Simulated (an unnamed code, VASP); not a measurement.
## P (bilayer of blue phosphorene) in two plane-wave programs

One calculation is typed for both programs; each brings its own data sets and cutoff. How far apart do they land?

Calculated with the unnamed code; plane waves, with VASP 6.6.1 beside it; single point at PBE with D3(BJ) and band structure at PBE with D3(BJ).

### 1. Starting point

The cell holds 4 atoms: 4 P. Its edges and angles: a = 3.250 Å, b = 3.250 Å, c = 22.583 Å, α = 90.0°, β = 90.0°, γ = 120.0°. As first built, before any earlier steps moved the atoms (in the runner's words): upper sheet same orientation, shifted by (0.67, 0.33). Vacuum lies along c.

As a file:

```xyz
4
Lattice="3.2497 0.0000 0.0000 -1.6248 2.8143 0.0000 0.0000 0.0000 22.5832" Properties=species:S:1:pos:R:3
P     0.0000    1.8762    8.5000
P     1.6248    0.9381    9.7416
P     3.2497    0.0000   12.8416
P     0.0000    1.8762   14.0832
```

### 2. VASP: single point, PBE with D3(BJ)

With cell and atoms fixed, the geometry can't cause a difference; cores, projectors, grids and the points listed under the comparison can.

Lines of VASP's logs that name or quote its potential files are left out.

INCAR reads:

```
SYSTEM = P
PREC = Normal
ENCUT = 350
EDIFF = 1E-05
NELM = 120
ISMEAR = 0
SIGMA = 0.03
LREAL = .FALSE.
ALGO = Fast
GGA = PE
IVDW = 12
NBANDS = 16
LORBIT = 11
LWAVE = .FALSE.
LCHARG = .FALSE.
KPAR = 4
IDIPOL = 3
LDIPOL = .TRUE.
DIPOL = 0.5 0.5 0.5
```

POSCAR reads:

```
P
1.0
    3.2496853285      0.0000000000      0.0000000000
   -1.6248426642      2.8143100488      0.0000000000
    0.0000000000      0.0000000000     22.5832425816
P
4
Direct
    0.3333333300      0.6666666700      0.3763852800
    0.6666666700      0.3333333300      0.4313650400
    1.0000000000      0.0000000000      0.5686349600
    0.3333333300      0.6666666700      0.6236147200
```

KPOINTS reads:

```
Automatic mesh
0
Gamma
12 12 1
0 0 0
```

PAW data sets: P (PBE family, release 64).

Started as:

```console
> mpirun -np 4 vasp_std
```

Numbers of over 12 decimals in the logs are rounded to 6 here.

Log:

```text
[banner, memory and clock lines left out]
running    4 mpi-ranks, on    1 nodes
 distrk:  each k-point on    1 cores,    4 groups
 distr:  one band on    1 cores,    1 groups

 POSCAR found type information on POSCAR P
 POSCAR found :  1 types and       4 ions
 LDA part: xc-table for (Slater+PW92), standard interpolation
 POSCAR, INCAR and KPOINTS ok, starting setup
 FFT: planning ... GRIDC
 FFT: planning ... GRID_SOFT
 FFT: planning ... GRID
 WAVECAR not read
 entering main loop
       N       E                     dE             d eps       ncg     rms          rms(c)
DAV:   1     0.988339091665E+02    0.98834E+02   -0.58567E+03   608   0.685E+02
DAV:   2    -0.128783191504E+02   -0.11171E+03   -0.10779E+03   872   0.150E+02
DAV:   3    -0.213712185388E+02   -0.84929E+01   -0.84500E+01   832   0.502E+01
DAV:   4    -0.215405491384E+02   -0.16933E+00   -0.16913E+00   928   0.825E+00
DAV:   5    -0.215446537583E+02   -0.41046E-02   -0.41042E-02   872   0.117E+00    0.103E+01
RMM:   6    -0.213940634765E+02    0.15059E+00   -0.83407E-02   617   0.143E+00    0.613E+00
RMM:   7    -0.213334072050E+02    0.60656E-01   -0.20312E-01   682   0.222E+00    0.288E-01
RMM:   8    -0.213340210189E+02   -0.61381E-03   -0.19067E-02   696   0.906E-01    0.782E-02
RMM:   9    -0.213345042343E+02   -0.48322E-03   -0.44013E-03   835   0.404E-01    0.129E-01
RMM:  10    -0.213345196843E+02   -0.15450E-04   -0.72174E-04   828   0.148E-01    0.281E-01
RMM:  11    -0.213346573177E+02   -0.13763E-03   -0.23737E-04   710   0.913E-02    0.177E-02
RMM:  12    -0.213346774002E+02   -0.20082E-04   -0.52492E-05   667   0.421E-02    0.102E-02
RMM:  13    -0.213346820429E+02   -0.46427E-05   -0.87182E-06   458   0.190E-02
   1 F= -.22438365E+02 E0= -.22438365E+02  d E =-.970175E-19
```

OUTCAR, selected parts (step 2):

```text
ion  position               nearest neighbor table
   1  0.333  0.667  0.376-   2 2.25   2 2.25   2 2.25
   2  0.667  0.333  0.431-   1 2.25   1 2.25   1 2.25
   3  0.000  0.000  0.569-   4 2.25   4 2.25   4 2.25
   4  0.333  0.667  0.624-   3 2.25   3 2.25   3 2.25

  LATTYP: Found a hexagonal cell.
 ALAT       =     3.2496853285
 C/A-ratio  =     6.9493628763

 Subroutine GETGRP returns: Found 12 space group operations
 (whereof  6 operations were pure point group operations)

The static configuration has the point symmetry C_3v.
 The point group associated with its full space group is D_3d.

 Found     19 irreducible k-points:

   k-points           NKPTS =     19   k-points in BZ     NKDIM =     19   number of bands    NBANDS=     16

   dimension x,y,z NGX =    16 NGY =   16 NGZ =  108
   dimension x,y,z NGXF=    32 NGYF=   32 NGZF=  216

   ENCUT  =  350.0 eV  25.72 Ry    5.07 a.u.   4.96  4.96 34.45*2*pi/ulx,y,z

   NELECT =      20.0000    total number of electrons

 k-points in reciprocal lattice and weights: Automatic mesh
   0.00000000  0.00000000  0.00000000       0.007
   0.08333333  0.00000000  0.00000000       0.042
   0.16666667  0.00000000  0.00000000       0.042
   0.25000000  0.00000000  0.00000000       0.042
   0.33333333  0.00000000  0.00000000       0.042
   0.41666667  0.00000000  0.00000000       0.042
   0.50000000  0.00000000  0.00000000       0.021
   0.08333333  0.08333333  0.00000000       0.042
   0.16666667  0.08333333  0.00000000       0.083
[...]
0.33333333  0.25000000  0.00000000       0.083
   0.33333333  0.33333333  0.00000000       0.014

 dipolmoment           0.000000      0.000000      0.000001 electrons x Angstroem

 average (electrostatic) potential at core
       1 -90.0467       2 -90.0430       3 -90.0429       4 -90.0467

 E-fermi :  -1.0816

 k-point     1 :       0.0000    0.0000    0.0000
  band No.  band energies     occupation
    ...
      6      -2.0310      2.00000
      7      -2.0309      2.00000
      8      -2.0248      2.00000
      9      -2.0248      2.00000
     10      -1.3632      2.00000
     11       1.9287      0.00000
     12       1.9287      0.00000
     13       2.0405      0.00000
     14       2.0864      0.00000
     15       2.0864      0.00000
    ...

 k-point     2 :       0.0833    0.0000    0.0000
  band No.  band energies     occupation
    ...
      6      -2.9380      2.00000
      7      -2.8945      2.00000
      8      -2.3060      2.00000
      9      -2.2670      2.00000
     10      -1.3147      2.00000
     11       1.6316      0.00000
     12       1.7857      0.00000
     13       2.2509      0.00000
     14       2.4182      0.00000
     15       2.8883      0.00000
    ...

 k-point     3 :       0.1667    0.0000    0.0000
  band No.  band energies     occupation
    ...
      6      -4.5191      2.00000
      7      -2.9226      2.00000
      8      -2.8714      2.00000
      9      -2.8119      2.00000
     10      -1.2673      2.00000
     11       0.9853      0.00000
     12       1.0867      0.00000
     13       2.8708      0.00000
     14       3.0924      0.00000
     15       3.6959      0.00000
    ...

 Edisp (eV)   -1.10368

  Total       0.27049     0.27049     0.03865     0.00000     0.00000     0.00000
  in kB       2.09827     2.09827     0.29983     0.00000     0.00000     0.00000
  external pressure =        1.50 kB  Pullay stress =        0.00 kB

  energy-cutoff  :      350.00
  volume of cell :      206.54
      direct lattice vectors                 reciprocal lattice vectors
     3.249685329  0.000000000  0.000000000     0.307722102  0.177663438  0.000000000
    -1.624842664  2.814310049  0.000000000     0.000000000  0.355326877  0.000000000
     0.000000000  0.000000000 22.583242582     0.000000000  0.000000000  0.044280621

 POSITION                                       TOTAL-FORCE (eV/Angst)
 -----------------------------------------------------------------------------------
     -0.00000      1.87621      8.50000         0.000000     -0.000000      0.041531
      1.62484      0.93810      9.74162        -0.000000     -0.000000     -0.102299
      0.00000      0.00000     12.84162        -0.000000     -0.000000      0.102299
     -0.00000      1.87621     14.08324        -0.000000      0.000000     -0.041531
 -----------------------------------------------------------------------------------
    total drift:                                0.000003     -0.000002      0.000020

  FREE ENERGIE OF THE ION-ELECTRON SYSTEM (eV)
  ---------------------------------------------------
  free  energy   TOTEN  =       -22.4383651185 eV

  energy  without entropy=      -22.4383651185  energy(sigma->0) =      -22.43836512

 vacuum level on the upper side and lower side of the slab         4.195         4.194

 total charge
# of ion       s       p       d       tot
------------------------------------------
    1        1.096   1.364   0.000   2.460
    2        1.099   1.363   0.000   2.462
    3        1.099   1.363   0.000   2.462
    4        1.096   1.364   0.000   2.460
--------------------------------------------------
tot          4.390   5.455   0.000   9.845

[... 3 further parts left out ...]
```

### 3. The unnamed code: single point, PBE with D3(BJ)

The unnamed code runs on its default PAW (the set named soft_2) files.

The same cell, functional, mesh and smearing now go to the unnamed code, which takes its cutoff from its data sets.

input.yaml reads:

```yaml
crystal:
  lattice:
    - [3.2496853285, 0.0, 0.0]
    - [-1.6248426642, 2.8143100488, 0.0]
    - [0.0, 0.0, 22.5832425816]
  atoms:
    - { symbol: P, position: [0.33333333, 0.66666667, 0.37638528] }
    - { symbol: P, position: [0.66666667, 0.33333333, 0.43136504] }
    - { symbol: P, position: [1.0, 0.0, 0.56863496] }
    - { symbol: P, position: [0.33333333, 0.66666667, 0.62361472] }
hamiltonian:
  xc: pbe
  pseudopotentials: { kind: paw }
  dispersion: d3bj
kpoints:
  mp_grid: { grid: [12, 12, 1] }
scf:
  occupations: { method: gaussian, width: 0.03 }
  n_extra_bands: 5
efield:
  axis: 3
  dipole_correction: true
  ramp_width: 0.04
output:
  forces: true
  eigenvalues: true
```

Started as:

```console
> dft run input.yaml --threads 2 --pin off --max-ram 4608MiB --backend cpu --events-out ev --progress --plain --runs-dir out
```

Log:

```text
scf.n_extra_bands = 5 over 10 filled bands (N_el = 20.0): the run solves 15 bands
Engine: dft, aarch64-unknown-linux-gnu
Pseudopotentials: kind: paw
Pseudopotential: P, paw, valence charge 5, recommended cutoff 420 eV (normal), P.paw
Functional definition: PBE
  parameter kappa = 0.804
  parameter beta = 0.066725
  exchange = pbe_x(kappa = kappa, mu = beta*pi^2/3)
  correlation = pbe_c(beta = beta)
Crystal: 4 atoms, lattice volume = 206.538 Å³
Basis set: ecut = 420 eV, 4143 PW (Γ), exchange–correlation on 48×48×320 points (8 copies of the dense FFT grid, shifted against one another)
Bands: 15, of which v1, the nominal top of the filled ones, is band 10 counted from 1 (9 counted from 0)
Symmetry: 6 space group operations
k-points: 19 of 144 (time reversal used)
Non-local potential: P, projectors of the file, l = 0: 2, l = 1: 2, l = 2: 2
PAW form: soft (Blöchl's): semilocal exchange-correlation on the pseudo side does not see the compensation charge
PAW one-centre angular grid: P, 110 points (default); XC on 64 Gauss nodes
Initial density: superposition of atomic densities (neutral atoms: chi_scale 0, normalization atom), corrected by the library's trained network
Initial wavefunctions: pseudopotential atomic-orbital guess
Functional: x = pbe(κ = 0.804, μ = 0.219515), c = pbe(β = 0.066725)
SCF iter   1: F=—  HF=-3023.639487 eV  |F-HF|=—  |Δ(HF+E_count)|=         —  Δρ=1.56e-3  dr2=2.83e-2  ethr=1.77e-3  p=0.000 e·Å  D=2.26e-14 V/Å  ΔV_dip=-0.00 eV  dr2_dipole=5.23e-8  V_vac-E_F(+/−)=4.78/4.78 eV  ⟨swp⟩=10.5  Hψ=2600  notcnv=0
efield: sawtooth ramp at fractional position 0.9800 (placed from the atoms, in the widest stretch of the axis that holds none; the zero of the levels goes with the place), width 0.0400; the density the first Hamiltonian is built on has a dipole p = 0.000 e·Å; the dipole correction subtracts the counter field D = 2.26e-14 V/Å, which shifts the + side's vacuum level by -0.00 eV against the − side's; the planar-averaged density in the ramp window peaks in size at 2.5e-6 e/Å³
preconditioner: auto → none  [insulator: Δε(μ)=1.007 eV  Ē_g=9.180 eV  σ=0.030 eV  W_gap=1.00  n_scr=12 (ndim 8)  ℏωp=11.6 eV  f_vac=0.572  D(μ)=0.00/eV (n_scr^D=0)  ε∞_Penn≈2.6]
SCF iter   2: F=—  HF=-3023.657032 eV  |F-HF|=—  |Δ(HF+E_count)|=   1.75e-2  Δρ=3.00e-3  dr2=1.51e-1  ethr=1.42e-4  p=-0.000 e·Å  D=-1.51e-4 V/Å  ΔV_dip=0.00 eV  dr2_dipole=9.01e-7  V_vac-E_F(+/−)=5.15/5.15 eV  ⟨swp⟩=4.4  Hψ=742  notcnv=0  defer=18
SCF iter   3: F=—  HF=-3023.637478 eV  |F-HF|=—  |Δ(HF+E_count)|=   1.96e-2  Δρ=6.66e-4  dr2=2.76e-3  ethr=1.42e-4  p=0.000 e·Å  D=4.56e-5 V/Å  ΔV_dip=-0.00 eV  dr2_dipole=1.28e-7  V_vac-E_F(+/−)=4.92/4.92 eV  ⟨swp⟩=3.2  Hψ=518  notcnv=0  defer=18
SCF iter   4: F=—  HF=-3023.637507 eV  |F-HF|=—  |Δ(HF+E_count)|=   2.93e-5  Δρ=1.81e-4  dr2=6.32e-5  ethr=1.38e-5  p=-0.000 e·Å  D=-2.21e-4 V/Å  ΔV_dip=0.00 eV  dr2_dipole=2.17e-6  V_vac-E_F(+/−)=4.95/4.94 eV  ⟨swp⟩=2.5  Hψ=401  notcnv=0  defer=18
SCF iter   5: F=—  HF=-3023.637529 eV  |F-HF|=—  |Δ(HF+E_count)|=   2.20e-5  Δρ=8.71e-5  dr2=7.17e-5  ethr=3.16e-7  p=0.001 e·Å  D=8.09e-4 V/Å  ΔV_dip=-0.02 eV  dr2_dipole=2.92e-5  V_vac-E_F(+/−)=4.94/4.96 eV  ⟨swp⟩=2.8  Hψ=524  notcnv=0  defer=17
SCF iter   6: F=—  HF=-3023.637546 eV  |F-HF|=—  |Δ(HF+E_count)|=   1.70e-5  Δρ=8.95e-5  dr2=1.46e-4  ethr=3.16e-7  p=-0.001 e·Å  D=-1.20e-3 V/Å  ΔV_dip=0.03 eV  dr2_dipole=6.41e-5  V_vac-E_F(+/−)=4.96/4.94 eV  ⟨swp⟩=2.1  Hψ=367  notcnv=0  defer=17
SCF iter   7: F=—  HF=-3023.637527 eV  |F-HF|=—  |Δ(HF+E_count)|=   1.92e-5  Δρ=1.21e-5  dr2=5.52e-7  ethr=3.16e-7  p=-0.000 e·Å  D=-1.35e-5 V/Å  ΔV_dip=0.00 eV  dr2_dipole=3.26e-9  V_vac-E_F(+/−)=4.95/4.95 eV  ⟨swp⟩=2.1  Hψ=350  notcnv=0  defer=17
SCF iter   8: F=—  HF=-3023.637527 eV  |F-HF|=—  |Δ(HF+E_count)|=   2.90e-8  Δρ=6.76e-6  dr2=1.83e-7  ethr=5.00e-10  p=-0.000 e·Å  D=-1.05e-5 V/Å  ΔV_dip=0.00 eV  dr2_dipole=1.99e-9  V_vac-E_F(+/−)=4.95/4.95 eV  ⟨swp⟩=12.4  Hψ=1871  notcnv=0
SCF iter   9: F=-3023.637527 eV  HF=-3023.637527 eV  |F-HF|=1.56e-10  |Δ(HF+E_count)|=   1.15e-8  Δρ=1.51e-6  dr2=5.19e-9  ethr=5.00e-10  p=-0.000 e·Å  D=-4.45e-7 V/Å  ΔV_dip=0.00 eV  dr2_dipole=2.15e-11  V_vac-E_F(+/−)=4.95/4.95 eV  ⟨swp⟩=5.1  Hψ=1043  notcnv=0
SCF 1 converged in 9 iterations: F = -3023.637527 eV  dr2 = 5.19e-9
  greatest PAW one-centre occupation: 0.819 electrons in one spin orbital (limit 2), on the P atom at site 1 (counted from 0), in its partial waves of l = 0
SCF converged after 9 iterations
Free energy (F): -3023.637527 eV
Harris-Foulkes:  -3023.637527 eV  (|F-HF|=1.56e-10)
Internal energy: -3023.637527 eV  (E = F + TS)
E sigma→0 (E₀):  -3023.637527 eV
Fermi energy:    -0.357673 eV
Dipole field:    D = 0.000006 V/Å  (p = 0.000006 e·Å, saw-weighted, corrected)
Work function:   Φ+ = 4.9472 eV   Φ− = 4.9473 eV
Levels:          The Fermi level and band energies are counted from a zero that moves with the ramp; work functions are not
--- Per-component energies (eV) ---
  E_band       = -137.246154
  E_kinetic    = 279.614706
  E_local      = -6471.855619  (includes V_loc(G=0)·N_el)
  E_nonlocal   = 136.257861
  E_hartree    = 3095.117293
  E_xc         = -244.683051
  E_vxc        = -241.298984  (∫ρ·V_xc dr)
  E_paw        = -2277.417517  (= ΣΔE_a)
  E_vpaw       = -30.201664  (= ΣTr[D̂ρ^β])
  E_aug_tail   = 0.000013  (compensation charges beyond the density's cutoff)
  E_efield     = 0.000000  (sawtooth field / dipole correction)
  E_vefield    = 0.000000  (∫n·V_field dr)
  E_ewald      = 2460.432577
  E_disp       = -1.103790  (pairwise vdW)
  E_smearing   = -0.000000  (= −TS)
  E_closure    = -0.000000  (closes the sum)
  Σ components = -3023.637527   (vs F -3023.637527, Δ=0.00e0)
--- Forces (eV/Å), atoms counted from 1 ---
  atom   1  P      0.00000000    -0.00000000    -0.03874320
  atom   2  P     -0.00000000     0.00000000    -0.01870370
  atom   3  P      0.00000000    -0.00000000     0.01871293
  atom   4  P     -0.00000000     0.00000000     0.03873788
  max |Σ_I F_I| component: 3.91e-6 eV/Å
--- Band table (eV; the first three rows and the last of 19) ---
  k-point 0: bands = [... 6 lower, -1.6600, -1.6538, -1.6538, -0.9635, 2.3037, 2.3037, 2.3845, 2.4598, ... 1 higher]
  k-point 1: bands = [... 6 lower, -2.5229, -1.9345, -1.8958, -0.9145, 2.0034, 2.1560, 2.6267, 2.7924, ... 1 higher]
  k-point 2: bands = [... 6 lower, -2.5238, -2.4991, -2.4401, -0.8654, 1.3566, 1.4587, 3.2505, 3.4702, ... 1 higher]
  k-point 18: bands = [... 6 lower, -3.5143, -3.4823, -3.4823, -3.2277, 0.5324, 0.5324, 3.0770, 3.9506, ... 1 higher]
```

Wall time 4.9 s (2 threads of Arm Neoverse V2, shared host); peak memory 0.38 GiB; 8.4 s of CPU time.

Reading the cycles: dr2 is the Hartree energy of the density residual (eV), the measure of convergence; HF is the Harris–Foulkes estimate of the energy, which meets the free energy F at convergence.

### 4. Comparison

Known differences besides the potentials themselves: the cutoff is 420 eV in the unnamed code and 350 eV in VASP (PREC = Normal); VASP leaves aspherical gradient terms in its spheres out (LASPH is not set), the unnamed code keeps them. Total energies have different zeros and are not compared.

Both answers:

```tsv
quantity	unnamed code	VASP	difference
gap on the k mesh (eV)	1.009	1.040	-0.031
```

Forces (eV/Å; atoms numbered as in POSCAR):

```tsv
atom	unnamed code x, y, z	VASP x, y, z
P1	0.000, 0.000, -0.039	0.000, 0.000, 0.042
P2	0.000, 0.000, -0.019	0.000, 0.000, -0.102
P3	0.000, 0.000, 0.019	0.000, 0.000, 0.102
P4	0.000, 0.000, 0.039	0.000, 0.000, -0.042
```

The forces differ by 47 meV/Å r.m.s., which is 105.0 % of the r.m.s. force of 0.05 eV/Å (both taken over all components). A gap on the mesh is an upper bound, since the band edges may lie between its points.

### 5. Further runs

Further runs change the set-up of one program: the unnamed code's method, potentials or start, or VASP's data sets, cutoff or form of LDA. The table gives the unnamed code less VASP for each quantity, since a change that brings one quantity closer may part another.

```tsv
run	r.m.s. force difference (meV/Å)	gap on the k mesh (eV)
as above	47	-0.031
The unnamed code's larger PAW set (cutoff 510 eV)	37	-0.016
norm-conserving potentials (cutoff 599 eV)	52	-0.027
```

Wall times of the further runs, in the table's order: the unnamed code 6.8 s and the unnamed code 7.8 s, on 2 threads of Arm Neoverse V2, shared host.

(Continued in part 2 of 2.)

[Lines on the potential files, build, host, timing and source positions are cut from VASP's logs without a mark.]

[Logs are printed without paths, hosts, clocks, repeated set-up lines and the standing remarks that a program may print on its own settings, such as how far it seeks lower states.]

[Hosts, paths, dates, database ids (printed as entryN), source tags and the programs' standing remarks are cut or masked in the printed files.]
